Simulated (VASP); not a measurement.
# HfInPd (HfInPd in the AlB2 type) (P-6m2) in VASP: notebook, part 2 of 2

VASP 6.6.1. The steps go on from the part before.

## Step 3: Relaxation of cell and atoms, PBE

This run uses another cell than the first one, of 19.39 Å³/atom.

File INCAR:

```
SYSTEM = HfInPd
  PREC = Accurate
  ENCUT = 600
  EDIFF = 1E-7
  ISMEAR = 0
  SIGMA = 0.1
  LREAL = .False.
  LASPH = .True.
  NELM = 100
  ALGO = Normal
  ISIF = 3
  LWAVE = .False.
  LCHARG = .False.
  GGA = PE
  IBRION = 2
  NSW = 100
  EDIFFG = -0.005
```

File KPOINTS:

```
regular mesh
0
Gamma
  9 9 10
  0 0 0
```

File POSCAR:

```
HfInPd
1.0
    4.6711289874      0.0000032786      0.0000000000
   -2.3355673330      4.0453147281      0.0000000000
    0.0000000000      0.0000000000      3.0788787962
Hf In Pd
1 1 1
Direct
    0.0000000000      0.0000000000      0.0000000000
    0.3333333333      0.6666666667      0.5000000000
    0.6666666667      0.3333333333      0.5000000000
```

Potentials or basis: VASP PAW PBE potentials, release 64 (Hf_pv, In_d, Pd).

Run with:

```console
$ cat potpaw_PBE.64/Hf_pv/POTCAR potpaw_PBE.64/In_d/POTCAR potpaw_PBE.64/Pd/POTCAR > POTCAR
$ mpirun -np 1 vasp_std > vasp.out
```

OUTCAR:

```text
SYSTEM = HfInPd
   PREC = Accurate
   ENCUT = 600
   EDIFF = 1E-7
   ISMEAR = 0
   LREAL = .False.
   LASPH = .True.
   NELM = 100
   ISIF = 3
   GGA = PE
   IBRION = 2
   NSW = 100
   EDIFFG = -0.005

 ion  position               nearest neighbor table
   1  0.000  0.000  0.000-   2 3.11   3 3.11   2 3.11   3 3.11   2 3.11   2 3.11   3 3.11   3 3.11
                             3 3.11   3 3.11   2 3.11   2 3.11
   2  0.333  0.667  0.500-   3 2.70   3 2.70   3 2.70   1 3.11   1 3.11   1 3.11   1 3.11   1 3.11
                             1 3.11
   3  0.667  0.333  0.500-   2 2.70   2 2.70   2 2.70   1 3.11   1 3.11   1 3.11   1 3.11   1 3.11
                             1 3.11

  LATTYP: Found a hexagonal cell.
 ALAT       =     4.6711289874
 C/A-ratio  =     0.6591294748

  Lattice vectors:

 A1 = (   4.6711289874,   0.0000032786,   0.0000000000)
 A2 = (  -2.3355673330,   4.0453147281,   0.0000000000)
 A3 = (   0.0000000000,   0.0000000000,   3.0788787962)

Analysis of symmetry for initial positions (statically):
=====================================================================
 Subroutine PRICEL returns:
 Original cell was already a primitive cell.

 Routine SETGRP: Setting up the symmetry group for a
 hexagonal supercell.

 Subroutine GETGRP returns: Found 12 space group operations
 (whereof 12 operations were pure point group operations)
 out of a pool of 24 trial point group operations.

The static configuration has the point symmetry D_3h.

Analysis of symmetry for dynamics (positions and initial velocities):
=====================================================================
 Subroutine PRICEL returns:
 Original cell was already a primitive cell.

 Routine SETGRP: Setting up the symmetry group for a
 hexagonal supercell.

 Subroutine GETGRP returns: Found 12 space group operations
 (whereof 12 operations were pure point group operations)
 out of a pool of 24 trial point group operations.

The dynamic configuration has the point symmetry D_3h.

 Subroutine INISYM returns: Found 12 space group operations
 (whereof 12 operations are pure point group operations),
 and found     1 'primitive' translations

----------------------------------------------------------------------------------------

                                     Primitive cell

  volume of cell :      58.1791

  direct lattice vectors                    reciprocal lattice vectors
     4.671128987  0.000003279  0.000000000     0.214080921  0.123599878  0.000000000
    -2.335567333  4.045314728  0.000000000    -0.000000174  0.247199455  0.000000000
     0.000000000  0.000000000  3.078878796     0.000000000  0.000000000  0.324793558

  length of vectors
     4.671128987  4.671128987  3.078878796     0.247199455  0.247199455  0.324793558

  position of ions in fractional coordinates (direct lattice)
     0.000000000  0.000000000  0.000000000
     0.333333333  0.666666667  0.500000000
     0.666666667  0.333333333  0.500000000

  ion indices of the primitive-cell ions
   primitive index   ion index
                 1           1
                 2           2
                 3           3

[... 28 lines left out ...]
  0.000000  0.000000  0.000000      1.000000
  0.111111  0.000000  0.000000      6.000000
  0.222222  0.000000  0.000000      6.000000
  0.333333  0.000000  0.000000      6.000000
  0.444444  0.000000  0.000000      6.000000
  0.111111  0.111111  0.000000      6.000000
[... 16 lines left out ...]
  0.333333  0.222222  0.100000     24.000000
  0.333333  0.333333  0.100000      4.000000
 [... further k-points ...]
   k-points           NKPTS =     72   k-points in BZ     NKDIM =     72   number of bands    NBANDS=     20
   number of dos      NEDOS =    301   number of ions     NIONS =      3
   total plane-waves  NPLWV =  44800
   dimension x,y,z NGX =    40 NGY =   40 NGZ =   28
   dimension x,y,z NGXF=    80 NGYF=   80 NGZF=   56
   ions per type =               1   1   1
   NGX,Y,Z   is equivalent  to a cutoff of  14.24, 14.24, 15.12 a.u.
   NGXF,Y,Z  is equivalent  to a cutoff of  28.47, 28.47, 30.24 a.u.
 SYSTEM =  HfInPd
   PREC   = accura    normal or accurate (medium, high low for compatibility)
   ISTART =      0    job   : 0-new  1-cont  2-samecut
   ICHARG =      2    charge: 1-file 2-atom 10-const
   ISPIN  =      1    spin polarized calculation?
   LNONCOLLINEAR =      F non collinear calculations
   LSORBIT =      F    spin-orbit coupling
   LASPH  =      T    aspherical Exc in radial PAW
   ENCUT  =  600.0 eV  44.10 Ry    6.64 a.u.   9.33  9.33  6.15*2*pi/ulx,y,z
   NELM   =    100;   NELMIN=  2; NELMDL= -5     # of ELM steps
   EDIFF  = 0.1E-06   stopping-criterion for ELM
   LREAL  =      F    real-space projection
   EDIFFG = -.5E-02   stopping-criterion for IOM
   NSW    =    100    number of steps for IOM
   IBRION =      2    ionic relax: 0-MD 1-quasi-New 2-CG
   NFREE  =      1    steps in history (QN), initial steepest desc. (CG)
   ISIF   =      3    stress and relaxation
   ISYM   =      2    0-nonsym 1-usesym 2-fastsym
   POTIM  = 0.5000    time-step for ionic-motion
   TEBEG  =    0.0;   TEEND  =   0.0 temperature during run
   PSTRESS=    0.0 pullay stress
   NELECT =      33.0000    total number of electrons
   NUPDOWN=      -1.0000    fix difference up-down
   EMIN   =  10.00;   EMAX   =-10.00  energy-range for DOS
   EFERMI =   0.00;   METHOD = LEGACY
   ISMEAR =     0;   SIGMA  =   0.10  broadening in eV -4-tet -1-fermi 0-gaus
   EFERMI_NEDOS =   21; number of points for ismear=-14 and -15
   IALGO  =     38    algorithm
   IMIX   =      4    mixing-type and parameters
     AMIX     =   0.40;   BMIX     =  1.00
     AMIX_MAG =   1.60;   BMIX_MAG =  1.00
  volume/ion in A,a.u.               =      19.39       130.87
  Fermi-wavevector in a.u.,A,eV,Ry     =   1.355160  2.560881 24.986528  1.836458
  Thomas-Fermi vector in A             =   2.482271
   LORBIT       =      0    0 simple, 1 ext, 2 COOP (PROOUT), +10 PAW based schemes
   GGA     = PE    functional components
   LHFCALC =     F    Hartree Fock is set to
   AEXX    =    0.0000 exact exchange contribution
   IVDW    =     0    specifies the selected vdW correction
   LEPSILON=     F    determine dielectric tensor
   LRPA    =     F    only Hartree local field effects (RPA)
 conjugate gradient relaxation of ions
 non-spin polarized calculation
 Gauss-broadening in eV      SIGMA  =   0.10
  energy-cutoff  :      600.00
  volume of cell :       58.18
 maximum number of plane-waves:      1981
 NGX is ok and might be reduce to    40
   NGX = 19   NGY = 19   NGZ = 13

--------------------------------------- Ionic step        1  -------------------------------------------

 number of electron      32.9999999 magnetization

 Free energy of the ion-electron system (eV)
  ---------------------------------------------------
  ext. energy  EPLUGINS =         0.00000000
  ---------------------------------------------------
  free energy    TOTEN  =       -18.95512852 eV

  energy without entropy =      -18.94434795  energy(sigma->0) =      -18.94973823

------------------------ aborting loop because EDIFF is reached ----------------------------------------

  FORCE on cell =-STRESS in cart. coord.  units (eV):
  Direction    XX          YY          ZZ          XY          YZ          ZX
  --------------------------------------------------------------------------------------
  -------------------------------------------------------------------------------------
  Total        0.0285331      0.0285331     -0.4546808      0.0000000     -0.0000000      0.0000000
  in kB        0.7857657      0.7857657    -12.5213230      0.0000000     -0.0000000      0.0000000
  external PRESSURE =      -3.6499305 kB  Pullay stress =       0.0000000 kB
[... 209 lines left out ...]
--------------------------------------- Ionic step        7  -------------------------------------------

 number of electron      32.9999996 magnetization

 Free energy of the ion-electron system (eV)
  ---------------------------------------------------
  ext. energy  EPLUGINS =         0.00000000
  ---------------------------------------------------
  free energy    TOTEN  =       -18.95795806 eV

  energy without entropy =      -18.94656103  energy(sigma->0) =      -18.95225954

 E-fermi :   8.1395     XC(G=0): -11.8205

 val. band max:        8.1162558907   @ k =   0.3333   0.2222   0.5000
 cond. band min:       8.1444176388   @ k =   0.1111   0.0000   0.2000
 fundamental gap:      0.0281617480
 Fermi energy:         8.1394708435

 k-point     1 :       0.0000    0.0000    0.0000
  band No.  band energies     occupation
      1     -23.0906      2.00000
      2     -23.0906      2.00000
      3     -22.5638      2.00000
      4      -6.5307      2.00000
      5      -6.1039      2.00000
      6      -6.1039      2.00000
[... 541 lines left out ...]
     19      10.0393      0.00000
     20      11.3991      0.00000

 [... further k-points ...]
[... 5 lines left out ...]
  --------------------------------------------------------------------------------------
  -------------------------------------------------------------------------------------
  Total       -0.0011981     -0.0011981      0.0018326     -0.0000000     -0.0000000      0.0000000
  in kB       -0.0331855     -0.0331855      0.0507600     -0.0000000     -0.0000000      0.0000000
  external PRESSURE =      -0.0052037 kB  Pullay stress =       0.0000000 kB
[... 18 lines left out ...]
  FREE ENERGIE OF THE ION-ELECTRON SYSTEM (eV)
  ---------------------------------------------------
  free  energy   TOTEN  =       -18.9579580561 eV

  energy  without entropy=      -18.9465610313  energy(sigma->0) =      -18.95225954

 reached required accuracy - stopping structural energy minimisation
```

OSZICAR:

```text
N       E                     dE             d eps       ncg     rms          rms(c)
DAV:   1     0.270036621229E+03    0.27004E+03   -0.17811E+04  2888   0.215E+03
[... 68 lines left out ...]
DAV:   2    -0.189580076300E+02    0.20275E-04   -0.45289E-04  3396   0.213E-01    0.557E-02
DAV:   3    -0.189579625656E+02    0.45064E-04   -0.13757E-04  3556   0.109E-01    0.229E-02
DAV:   4    -0.189579581778E+02    0.43877E-05   -0.15799E-05  3756   0.362E-02    0.872E-03
DAV:   5    -0.189579576012E+02    0.57666E-06   -0.19657E-06  4172   0.130E-02    0.538E-03
DAV:   6    -0.189579579414E+02   -0.34025E-06   -0.28347E-07  2484   0.491E-03    0.188E-03
DAV:   7    -0.189579580455E+02   -0.10405E-06   -0.54247E-08  1600   0.219E-03    0.601E-04
DAV:   8    -0.189579580561E+02   -0.10587E-07   -0.11408E-08  1472   0.122E-03
   7 F= -.18957958E+02 E0= -.18952260E+02  d E =-.295542E-05
```

Run time: 5.1 min. Hardware: 1 thread of Intel Xeon Platinum 8488C (Sapphire Rapids), shared host; peak memory 0.29 GiB.

What came out:

```yaml
Free_energy: -18.9580 eV
Relaxed_volume: 19.28 Å³/atom
Relaxed_cell: a = 4.686 Å, b = 4.686 Å, c = 3.042 Å, α = 90.00°, β = 90.00°, γ = 120.00°
Space_group_after_relaxing_to_0.1_Å: P-6m2 (No. 187)
Energy_gained_by_relaxing: 0.9 meV/atom
Ionic_steps: 7
Pressure_after_relaxing: 0.0 GPa
Band_gap_on_the_k_mesh: zero (an odd number of electrons rules out a gap without spin polarisation)
```

Step by step:
| step | energy change (eV) | largest force (eV/Å) | pressure (GPa) | volume (Å³) |
| --- | --- | --- | --- | --- |
| 1 | 0.0000 | 0.0000 | -0.36 | 58.18 |
| 2 | -0.0021 | 0.0000 | 0.26 | 57.81 |
| 3 | -0.0023 | 0.0000 | 0.44 | 57.69 |
| 4 | -0.0026 | 0.0000 | -0.32 | 57.97 |
| 5 | -0.0028 | 0.0000 | -0.02 | 57.86 |
| 6 | -0.0028 | 0.0000 | -0.03 | 57.86 |
| 7 | -0.0028 | 0.0000 | 0.00 | 57.84 |

Final structure:
```xyz
3
Lattice="4.6859 0.0000 0.0000 -2.3429 4.0581 0.0000 0.0000 0.0000 3.0419" Properties=species:S:1:pos:R:3 pbc="T T T"
Hf    0.0000    0.0000    0.0000
In    0.0000    2.7054    1.5210
Pd    2.3429    1.3527    1.5210
```

Caveat: spin-orbit coupling is left out, which moves the levels of the heavy elements.

The gap in the log of VASP goes by the Fermi energy; the results here count the filled bands.